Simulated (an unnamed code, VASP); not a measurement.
# TaSi2As4 (TaSi2As4 monolayer): VASP beside the unnamed code

Aim: how closely do two programs agree when they are given the same cell, functional and k mesh? The cell is taken from a series of runs on this material, whose earlier steps may have relaxed, scaled, displaced or heated it; both programs get it as it stands.

Calculated with the unnamed code; plane waves, with VASP 6.6.1 beside it; PBE with D3(BJ).

## 1. Starting point

The cell holds 7 atoms: 4 As, 2 Si and 1 Ta. Cell: a = 3.634 Å, b = 3.634 Å, c = 27.957 Å, α = 90.0°, β = 90.0°, γ = 120.0°. Vacuum lies along c.

As a file:

```cif
data_structure
_symmetry_space_group_name_H-M 'P 1'
_symmetry_Int_Tables_number 1
_cell_length_a 3.6338
_cell_length_b 3.6338
_cell_length_c 27.9571
_cell_angle_alpha 90.000
_cell_angle_beta 90.000
_cell_angle_gamma 120.000
_cell_volume 319.71
loop_
_atom_site_label
_atom_site_type_symbol
_atom_site_fract_x
_atom_site_fract_y
_atom_site_fract_z
_atom_site_occupancy
As1 As 0.00000 0.00000 0.32192 1
As2 As 0.33333 0.66667 0.44508 1
As3 As 0.33333 0.66667 0.55492 1
As4 As 0.00000 0.00000 0.67808 1
Si5 Si 0.33333 0.66667 0.36124 1
Si6 Si 0.33333 0.66667 0.63876 1
Ta7 Ta 0.00000 0.00000 0.50000 1
```

## 2. VASP: single point, PBE with D3(BJ)

With cell and atoms fixed, the geometry can't cause a difference; cores, projectors, grids and the points listed under the comparison can.

Lines of VASP's logs that name or quote its potential files are left out.

File INCAR:

```
SYSTEM = TaSi2As4
PREC = Accurate
ENCUT = 400
EDIFF = 1E-06
NELM = 120
ISMEAR = -1
SIGMA = 0.02585
LREAL = .FALSE.
ALGO = Normal
GGA = PE
IVDW = 12
NBANDS = 26
LASPH = .TRUE.
LORBIT = 11
LWAVE = .FALSE.
LCHARG = .FALSE.
ISIF = 2
LDIPOL = .TRUE.
IDIPOL = 3
DIPOL = 0.5 0.5 0.5
LVHAR = .TRUE.
GGA_COMPAT = .FALSE.
NELMDL = -8
KPAR = 2
```

File POSCAR:

```
TaSi2As4
1.0
    3.6338274869      0.0000000000      0.0000000000
   -1.8169137435      3.1469869167      0.0000000000
    0.0000000000      0.0000000000     27.9570935949
As Si Ta
4 2 1
Direct
    0.0000000000      0.0000000000      0.3219218754
    0.3333333333      0.6666666667      0.4450837888
    0.3333333333      0.6666666667      0.5549162112
    0.0000000000      0.0000000000      0.6780781246
    0.3333333333      0.6666666667      0.3612359344
    0.3333333333      0.6666666667      0.6387640656
    0.0000000000      0.0000000000      0.5000000000
```

File KPOINTS:

```
Automatic mesh
0
Gamma
18 18 1
0 0 0
```

Potentials, in the order of the species: As, Si and Ta_pv (PBE family, release 64).

Launch:

```sh
$ mpirun -np 2 vasp_std
```

Numbers of over 12 decimals in the logs are rounded to 6 here.

Output:

```text
[banner, memory and clock lines left out]
running    2 mpi-ranks, on    1 nodes
 distrk:  each k-point on    1 cores,    2 groups
 distr:  one band on    1 cores,    1 groups

 POSCAR found type information on POSCAR AsSiTa
 POSCAR found :  3 types and       7 ions
 LDA part: xc-table for (Slater+PW92), standard interpolation
 POSCAR, INCAR and KPOINTS ok, starting setup
 FFT: planning ... GRIDC
 FFT: planning ... GRID_SOFT
 FFT: planning ... GRID
 WAVECAR not read
 entering main loop
       N       E                     dE             d eps       ncg     rms          rms(c)
DAV:   1     0.180478217166E+03    0.18048E+03   -0.14475E+04  2332   0.943E+02
DAV:   2    -0.263663575864E+02   -0.20684E+03   -0.20296E+03  2484   0.200E+02
DAV:   3    -0.430554045767E+02   -0.16689E+02   -0.16538E+02  2446   0.553E+01
DAV:   4    -0.435397263803E+02   -0.48432E+00   -0.48234E+00  2816   0.104E+01
DAV:   5    -0.435537987624E+02   -0.14072E-01   -0.14064E-01  2782   0.159E+00
DAV:   6    -0.435542922138E+02   -0.49345E-03   -0.49337E-03  3008   0.276E-01
DAV:   7    -0.435543021683E+02   -0.99546E-05   -0.99539E-05  2814   0.336E-02
DAV:   8    -0.435543024398E+02   -0.27145E-06   -0.27133E-06  2256   0.492E-03    0.153E+01
DAV:   9    -0.424034062502E+02    0.11509E+01   -0.46577E+00  2328   0.967E+00    0.679E+00
DAV:  10    -0.422319474897E+02    0.17146E+00   -0.12246E+00  2698   0.559E+00    0.252E+00
DAV:  11    -0.421881388065E+02    0.43809E-01   -0.37973E-01  2596   0.323E+00    0.658E-01
DAV:  12    -0.421870627627E+02    0.10760E-02   -0.37503E-02  2376   0.896E-01    0.303E-01
DAV:  13    -0.421863442646E+02    0.71850E-03   -0.74372E-03  2538   0.409E-01    0.141E-01
DAV:  14    -0.421862324039E+02    0.11186E-03   -0.11426E-03  2362   0.181E-01    0.597E-02
[...]
DAV:  20    -0.421865044601E+02   -0.44288E-04   -0.28827E-06  1810   0.685E-03    0.131E-03
DAV:  21    -0.421865215995E+02   -0.17139E-04   -0.10897E-06  1796   0.337E-03    0.123E-03
DAV:  22    -0.421865310313E+02   -0.94317E-05   -0.34125E-07  1594   0.241E-03    0.876E-04
DAV:  23    -0.421865356001E+02   -0.45688E-05   -0.51438E-07  1690   0.193E-03    0.425E-04
DAV:  24    -0.421865383011E+02   -0.27010E-05   -0.55441E-08  1392   0.861E-04    0.300E-04
DAV:  25    -0.421865410156E+02   -0.27145E-05   -0.83227E-08  1376   0.908E-04    0.242E-04
DAV:  26    -0.421865426925E+02   -0.16769E-05   -0.46662E-08  1374   0.547E-04    0.105E-04
DAV:  27    -0.421865432940E+02   -0.60150E-06   -0.17371E-08  1230   0.376E-04
   1 F= -.44654609E+02 E0= -.44651715E+02  d E =-.578775E-02
```

From OUTCAR (step 2):

```text
ion  position               nearest neighbor table
   1  0.000  0.000  0.322-   5 2.37   5 2.37   5 2.37
   2  0.333  0.667  0.445-   5 2.34   7 2.60   7 2.60   7 2.60
   3  0.333  0.667  0.555-   6 2.34   7 2.60   7 2.60   7 2.60
   4  0.000  0.000  0.678-   6 2.37   6 2.37   6 2.37
   5  0.333  0.667  0.361-   2 2.34   1 2.37   1 2.37   1 2.37
   6  0.333  0.667  0.639-   3 2.34   4 2.37   4 2.37   4 2.37
   7  0.000  0.000  0.500-   2 2.60   3 2.60   2 2.60   3 2.60   2 2.60   3 2.60

  LATTYP: Found a hexagonal cell.
 ALAT       =     3.6338274869
 C/A-ratio  =     7.6935665481

 Subroutine GETGRP returns: Found 12 space group operations
 (whereof 12 operations were pure point group operations)

The static configuration has the point symmetry D_3h.

 Found     37 irreducible k-points:

   k-points           NKPTS =     37   k-points in BZ     NKDIM =     37   number of bands    NBANDS=     26

   dimension x,y,z NGX =    24 NGY =   24 NGZ =  192
   dimension x,y,z NGXF=    48 NGYF=   48 NGZF=  384

   ENCUT  =  400.0 eV  29.40 Ry    5.42 a.u.   5.93  5.93 45.59*2*pi/ulx,y,z

   NELECT =      39.0000    total number of electrons

 k-points in reciprocal lattice and weights: Automatic mesh
   0.00000000  0.00000000  0.00000000       0.003
   0.05555556  0.00000000  0.00000000       0.019
   0.11111111  0.00000000  0.00000000       0.019
   0.16666667  0.00000000  0.00000000       0.019
   0.22222222  0.00000000  0.00000000       0.019
   0.27777778  0.00000000  0.00000000       0.019
   0.33333333  0.00000000  0.00000000       0.019
   0.38888889  0.00000000  0.00000000       0.019
   0.44444444  0.00000000  0.00000000       0.019
[...]
0.33333333  0.27777778  0.00000000       0.037
   0.33333333  0.33333333  0.00000000       0.006

 dipolmoment           0.000000      0.000000      0.000000 electrons x Angstroem

 average (electrostatic) potential at core
       1 -54.7339       2 -54.3503       3 -54.3503       4 -54.7339       5 -90.2516
       6 -90.2516       7 -43.1579

 E-fermi :  -0.3989

 k-point     1 :       0.0000    0.0000    0.0000
  band No.  band energies     occupation
    ...
     15      -1.2538      2.00000
     16      -1.0888      2.00000
     17      -1.0888      2.00000
     18      -0.6545      1.99990
     19      -0.6545      1.99990
     20      -0.0697      0.00001
     21       1.9191      0.00000
     22       2.0099      0.00000
     23       2.5302      0.00000
     24       2.5302      0.00000
    ...

 k-point     2 :       0.0556    0.0000    0.0000
  band No.  band energies     occupation
    ...
     15      -1.4734      2.00000
     16      -1.3416      2.00000
     17      -1.1723      2.00000
     18      -0.7408      2.00000
     19      -0.7202      1.99999
     20      -0.0412      0.00000
     21       2.1804      0.00000
     22       2.2194      0.00000
     23       2.5059      0.00000
     24       2.5931      0.00000
    ...

 k-point     3 :       0.1111    0.0000    0.0000
  band No.  band energies     occupation
    ...
     15      -1.6144      2.00000
     16      -1.5694      2.00000
     17      -1.3771      2.00000
     18      -0.9307      2.00000
     19      -0.8958      2.00000
     20      -0.0604      0.00000
     21       2.0344      0.00000
     22       2.0511      0.00000
     23       2.8147      0.00000
     24       2.8868      0.00000
    ...

 Edisp (eV)   -2.46807

  Total       0.22210     0.22210     0.32527    -0.00000     0.00000     0.00000
  in kB       1.11306     1.11306     1.63006    -0.00000     0.00000     0.00000
  external pressure =        1.29 kB  Pullay stress =        0.00 kB

  energy-cutoff  :      400.00
  volume of cell :      319.71
      direct lattice vectors                 reciprocal lattice vectors
     3.633827487  0.000000000  0.000000000     0.275191930  0.158882135  0.000000000
    -1.816913744  3.146986917  0.000000000     0.000000000  0.317764270  0.000000000
     0.000000000  0.000000000 27.957093595     0.000000000  0.000000000  0.035769097

 POSITION                                       TOTAL-FORCE (eV/Angst)
 -----------------------------------------------------------------------------------
      0.00000      0.00000      9.00000         0.000000     -0.000000     -0.049984
     -0.00000      2.09799     12.44325         0.000000     -0.000000      0.014472
     -0.00000      2.09799     15.51384         0.000000      0.000000     -0.014472
      0.00000      0.00000     18.95709         0.000000     -0.000000      0.049984
     -0.00000      2.09799     10.09911        -0.000000      0.000000      0.010918
     -0.00000      2.09799     17.85799        -0.000000     -0.000000     -0.010918
      0.00000      0.00000     13.97855        -0.000000      0.000000      0.000000
 -----------------------------------------------------------------------------------
    total drift:                                0.000000     -0.000000     -0.000000

  FREE ENERGIE OF THE ION-ELECTRON SYSTEM (eV)
  ---------------------------------------------------
  free  energy   TOTEN  =       -44.6546091009 eV

  energy  without entropy=      -44.6488213475  energy(sigma->0) =      -44.65171522

 vacuum level on the upper side and lower side of the slab         4.521         4.521

 total charge
# of ion       s       p       d       tot
------------------------------------------
    1        1.257   1.525   0.044   2.826
    2        1.203   1.628   0.055   2.885
    3        1.203   1.628   0.055   2.885
    4        1.257   1.525   0.044   2.826
    5        0.762   0.858   0.000   1.620
    6        0.762   0.858   0.000   1.620
    7        0.290   6.164   2.352   8.807
--------------------------------------------------
tot          6.733  14.186   2.551  23.470

[... 3 further parts left out ...]
```

## 3. The unnamed code: single point, PBE with D3(BJ)

The unnamed code runs on its default PAW (the set named soft_2) files.

The same cell, functional, mesh and smearing now go to the unnamed code, which takes its cutoff from its data sets.

File input.yaml:

```yaml
crystal:
  lattice:
    - [3.6338274869, 0.0, 0.0]
    - [-1.8169137435, 3.1469869167, 0.0]
    - [0.0, 0.0, 27.9570935949]
  atoms:
    - { symbol: As, position: [0.0, 0.0, 0.3219218754] }
    - { symbol: Si, position: [0.3333333333, 0.6666666667, 0.3612359344] }
    - { symbol: As, position: [0.3333333333, 0.6666666667, 0.4450837888] }
    - { symbol: Ta, position: [0.0, 0.0, 0.5] }
    - { symbol: As, position: [0.3333333333, 0.6666666667, 0.5549162112] }
    - { symbol: Si, position: [0.3333333333, 0.6666666667, 0.6387640656] }
    - { symbol: As, position: [0.0, 0.0, 0.6780781246] }
kpoints:
  mp_grid: { grid: [18, 18, 1] }
  band_path:
    path: [[0, 0, 0], [0.5, 0, 0], [0.33333333, 0.33333333, 0], [0, 0, 0]]
    npoints: 16
hamiltonian:
  xc: pbe
  dispersion: d3bj
scf:
  occupations: { method: fermi_dirac, width: 0.02585 }
  convergence: { dr2_threshold: 1.0e-10 }
efield:
  axis: 3
  dipole_correction: true
  ramp_position: 0.97
  ramp_width: 0.06
  amplitude: 0
output:
  dos: { projected: true, e_range: [-6, 5] }
  write_potential: true
  write_density: true
  volumetric_format: npy
  elf: true
```

Launch:

```sh
$ dft run input.yaml --threads 4 --pin off --max-ram 6144MiB --backend cpu --events-out ev --progress --plain --runs-dir out
```

Output:

```text
Engine: dft, x86_64-unknown-linux-gnu
Pseudopotentials: kind: paw
Pseudopotential: As, paw, valence charge 15, recommended cutoff 420 eV (normal), As.paw
Pseudopotential: Si, paw, valence charge 4, recommended cutoff 420 eV (normal), Si.paw
Pseudopotential: Ta, paw, valence charge 13, recommended cutoff 420 eV (normal), Ta.paw
Functional definition: PBE
  parameter kappa = 0.804
  parameter beta = 0.066725
  exchange = pbe_x(kappa = kappa, mu = beta*pi^2/3)
  correlation = pbe_c(beta = beta)
Crystal: 7 atoms, lattice volume = 319.706 Å³
Basis set: ecut = 420 eV, 6189 PW (Γ)
Bands: 49, of which v1, the nominal top of the filled ones, is band 41 counted from 1 (40 counted from 0)
Symmetry: 6 space group operations
k-points: 37 of 324 (time reversal used)
Non-local potential: As, projectors of the file, l = 0: 2, l = 1: 2, l = 2: 3, l = 3: 1
Non-local potential: Si, projectors of the file, l = 0: 2, l = 1: 2, l = 2: 2
Non-local potential: Ta, projectors of the file, l = 0: 3, l = 1: 2, l = 2: 2, l = 3: 1
PAW form: soft (Blöchl's): semilocal exchange-correlation on the pseudo side does not see the compensation charge
PAW one-centre angular grid: As, 590 points (default); XC on 64 Gauss nodes
PAW one-centre angular grid: Si, 110 points (default); XC on 64 Gauss nodes
PAW one-centre angular grid: Ta, 590 points (default); XC on 64 Gauss nodes
Initial density: superposition of atomic densities (neutral atoms: chi_scale 0, normalization atom), corrected by the library's trained network
Initial wavefunctions: pseudopotential atomic-orbital guess
Functional: x = pbe(κ = 0.804, μ = 0.219515), c = pbe(β = 0.066725)
SCF iter   1: F=—  HF=-30631.772480 eV  |F-HF|=—  |Δ(HF+E_count)|=         —  Δρ=3.16e-3  dr2=5.54e-2  ethr=1.77e-3  p=0.000 e·Å  D=1.71e-13 V/Å  ΔV_dip=-0.00 eV  dr2_dipole=7.72e-9  V_vac-E_F(+/−)=4.93/4.93 eV  ⟨swp⟩=9.2  Hψ=7798  notcnv=0  defer=1
efield: sawtooth ramp at fractional position 0.9700 (set: `efield.ramp_position`, or a place that a band, a saddle search or an elastic batch's reference lends), width 0.0600; the density the first Hamiltonian is built on has a dipole p = 0.000 e·Å; the dipole correction subtracts the counter field D = 1.71e-13 V/Å, which shifts the + side's vacuum level by -0.00 eV against the − side's; the planar-averaged density in the ramp window peaks in size at 7.3e-6 e/Å³
preconditioner: auto → LDOS  [insulator: Δε(μ)=0.076 eV  Ē_g=8.103 eV  σ=0.026 eV  W_gap=0.60  n_scr=60 (ndim 8)  ℏωp=11.9 eV  f_vac=0.526  D(μ)=2.41/eV (n_scr^D=10)  ε∞_Penn≈3.2  β→1.0]
SCF iter   2: F=—  HF=-30631.774642 eV  |F-HF|=—  |Δ(HF+E_count)|=   2.16e-3  Δρ=1.30e-3  dr2=2.07e-2  ethr=6.84e-5  p=-0.000 e·Å  D=-1.19e-5 V/Å  ΔV_dip=0.00 eV  dr2_dipole=7.22e-10  V_vac-E_F(+/−)=4.92/4.92 eV  ⟨swp⟩=3.4  Hψ=3098  notcnv=0  defer=92
SCF iter   3: F=—  HF=-30631.771657 eV  |F-HF|=—  |Δ(HF+E_count)|=   2.98e-3  Δρ=3.82e-4  dr2=1.68e-3  ethr=2.56e-5  p=-0.000 e·Å  D=-7.95e-6 V/Å  ΔV_dip=0.00 eV  dr2_dipole=3.05e-9  V_vac-E_F(+/−)=4.88/4.88 eV  ⟨swp⟩=3.0  Hψ=2645  notcnv=0  defer=92
SCF iter   4: F=—  HF=-30631.771485 eV  |F-HF|=—  |Δ(HF+E_count)|=   1.72e-4  Δρ=1.77e-4  dr2=4.00e-4  ethr=2.07e-6  p=0.000 e·Å  D=1.49e-6 V/Å  ΔV_dip=-0.00 eV  dr2_dipole=4.32e-10  V_vac-E_F(+/−)=4.93/4.93 eV  ⟨swp⟩=3.0  Hψ=2451  notcnv=0  defer=92
SCF iter   5: F=—  HF=-30631.771445 eV  |F-HF|=—  |Δ(HF+E_count)|=   3.96e-5  Δρ=6.79e-5  dr2=2.54e-5  ethr=4.94e-7  p=-0.000 e·Å  D=-5.23e-8 V/Å  ΔV_dip=0.00 eV  dr2_dipole=9.52e-12  V_vac-E_F(+/−)=4.91/4.91 eV  ⟨swp⟩=2.1  Hψ=2183  notcnv=0  defer=92
SCF iter   6: F=—  HF=-30631.771450 eV  |F-HF|=—  |Δ(HF+E_count)|=   4.19e-6  Δρ=2.58e-5  dr2=4.80e-6  ethr=3.14e-8  p=-0.000 e·Å  D=-5.62e-8 V/Å  ΔV_dip=0.00 eV  dr2_dipole=8.41e-14  V_vac-E_F(+/−)=4.91/4.91 eV  ⟨swp⟩=2.6  Hψ=3148  notcnv=0  defer=92
SCF iter   7: F=—  HF=-30631.771540 eV  |F-HF|=—  |Δ(HF+E_count)|=   9.05e-5  Δρ=7.83e-6  dr2=3.47e-7  ethr=5.93e-9  p=0.000 e·Å  D=1.30e-7 V/Å  ΔV_dip=-0.00 eV  dr2_dipole=1.23e-12  V_vac-E_F(+/−)=4.91/4.91 eV  ⟨swp⟩=2.0  Hψ=2114  notcnv=0  defer=92
SCF iter   8: F=—  HF=-30631.771540 eV  |F-HF|=—  |Δ(HF+E_count)|=   1.04e-7  Δρ=2.08e-6  dr2=1.54e-8  ethr=4.28e-10  p=-0.000 e·Å  D=-4.67e-8 V/Å  ΔV_dip=0.00 eV  dr2_dipole=3.91e-13  V_vac-E_F(+/−)=4.91/4.91 eV  ⟨swp⟩=2.0  Hψ=2176  notcnv=0  defer=92
SCF iter   9: F=—  HF=-30631.771540 eV  |F-HF|=—  |Δ(HF+E_count)|=   2.80e-8  Δρ=4.61e-7  dr2=5.99e-10  ethr=1.90e-11  p=0.000 e·Å  D=6.82e-8 V/Å  ΔV_dip=-0.00 eV  dr2_dipole=3.13e-13  V_vac-E_F(+/−)=4.91/4.91 eV  ⟨swp⟩=2.0  Hψ=2306  notcnv=0  defer=92
SCF iter  10: F=-30631.771540 eV  HF=-30631.771540 eV  |F-HF|=7.28e-11  |Δ(HF+E_count)|=   1.55e-9  Δρ=1.13e-7  dr2=7.85e-11  ethr=1.00e-12  p=-0.000 e·Å  D=-1.34e-7 V/Å  ΔV_dip=0.00 eV  dr2_dipole=1.13e-12  V_vac-E_F(+/−)=4.91/4.91 eV  ⟨swp⟩=10.9  Hψ=5516  notcnv=0
SCF 1 converged in 10 iterations: F = -30631.771540 eV  dr2 = 7.85e-11
  greatest PAW one-centre occupation: 0.999 electrons in one spin orbital (limit 2), on the Ta atom at site 3 (counted from 0), in its partial waves of l = 0
NSCF: frozen V_eff on 49 k-points
efield: sawtooth ramp at fractional position 0.9700 (kept from the solve that this one continues, or follows in the run), width 0.0600; the density the first Hamiltonian is built on has a dipole p = -0.000 e·Å; the dipole correction subtracts the counter field D = -1.34e-7 V/Å, which shifts the + side's vacuum level by +0.00 eV against the − side's; the planar-averaged density in the ramp window peaks in size at 1.7e-6 e/Å³
WARN: The output density's exchange-correlation potential varies sharply where the density is thin. Do not read a vacuum level from v_tot or v_xc, or from such a field of the output density. On a cell that repeats whose density bears no net charge and no dipole along the vacuum's axis use v_es (v_loc + v_h of the components); under efield.dipole_correction with no amplitude use v_es + v_field, which holds any externa [...]
SCF converged after 10 iterations
Free energy (F): -30631.771540 eV
Harris-Foulkes:  -30631.771540 eV  (|F-HF|=7.28e-11)
Internal energy: -30631.765780 eV  (E = F + TS)
E sigma→0 (E₀):  -30631.768660 eV
Entropy (-TS):   -0.005761 eV (-0.823 meV/atom)
Fermi energy:    1.818643 eV
Dipole field:    D = 0.000001 V/Å  (p = 0.000002 e·Å, saw-weighted, corrected)
Work function:   Φ+ = 4.9137 eV   Φ− = 4.9137 eV
Levels:          The Fermi level and band energies are counted from a zero that moves with the ramp; work functions are not
--- Per-component energies (eV) ---
  E_band       = -1765.844121
  E_kinetic    = 861.811276
  E_local      = -89005.533447  (includes V_loc(G=0)·N_el)
  E_nonlocal   = -2616.081570
  E_hartree    = 44400.353617
  E_xc         = -646.779461
  E_vxc        = -615.986123  (∫ρ·V_xc dr)
  E_paw        = -16763.391194  (= ΣΔE_a)
  E_vpaw       = 809.237722  (= ΣTr[D̂ρ^β])
  E_aug_tail   = 0.000188  (compensation charges beyond the density's cutoff)
  E_efield     = 0.000000  (sawtooth field / dipole correction)
  E_vefield    = 0.000000  (∫n·V_field dr)
  E_ewald      = 33140.323200
  E_disp       = -2.468389  (pairwise vdW)
  E_smearing   = -0.005761  (= −TS)
  E_closure    = -0.000000  (closes the sum)
  Σ components = -30631.771540   (vs F -30631.771540, Δ=0.00e0)
--- Band table (eV; the first three rows and the last of 37) ---
  k-point 0: bands = [... 37 lower, 1.1341, 1.5589, 1.5589, 2.1495, 4.1420, 4.2328, 4.7507, 4.7507, ... 4 higher]
  k-point 1: bands = [... 37 lower, 1.0506, 1.4712, 1.4932, 2.1771, 4.4033, 4.4424, 4.7257, 4.8133, ... 4 higher]
  k-point 2: bands = [... 37 lower, 0.8457, 1.2805, 1.3176, 2.1573, 4.2565, 4.2732, 5.0334, 5.1059, ... 4 higher]
  k-point 36: bands = [... 37 lower, -0.7781, 0.1760, 0.9945, 2.5619, 3.3792, 3.5136, 3.7992, 4.5315, ... 4 higher]
```

Elapsed: 18 s, on 4 threads of Intel Xeon Platinum 8375C at 2.90GHz (Ice Lake), shared host; peak memory 1.1 GiB.

## 4. Differences

Known differences besides the potentials themselves: the data sets hold 81 valence electrons in the unnamed code (on its default PAW (the set named soft_2) files) and 39 in VASP; the cutoff is 420 eV in the unnamed code and 400 eV in VASP. Total energies have different zeros and are not compared.

Both answers:

```
                                   quantity  unnamed  VASP  difference
 work function, lower of the two faces (eV)    4.91  4.92       -0.01
work function, higher of the two faces (eV)    4.91  4.92       -0.01
```

Where the cell holds vacuum, a pressure given here is an average over it and none of the material.

## 5. Summary of results

* difference in work function, lower of the two faces (single point, PBE with D3(BJ)): -0.0062 eV

In words: The difference in work function, lower of the two faces is -0.0062 eV (single point, PBE with D3(BJ)). The data sets hold unlike numbers of valence electrons (81 in the unnamed code and 39 in VASP), so part of the differences may come from the potentials. Such differences can come from data sets, numerical settings and the points named under the comparisons, not from the functional's error against experiment.

[Lines on the potential files, build, host, timing and source positions are cut from VASP's logs without a mark.]

[Logs are printed without paths, hosts, clocks, repeated set-up lines and the standing remarks that a program may print on its own settings, such as how far it seeks lower states.]

[Hosts, paths, dates, database ids (printed as entryN), source tags and the programs' standing remarks are cut or masked in the printed files.]

[VASP runs that did not converge can be left out without a line of their own.]
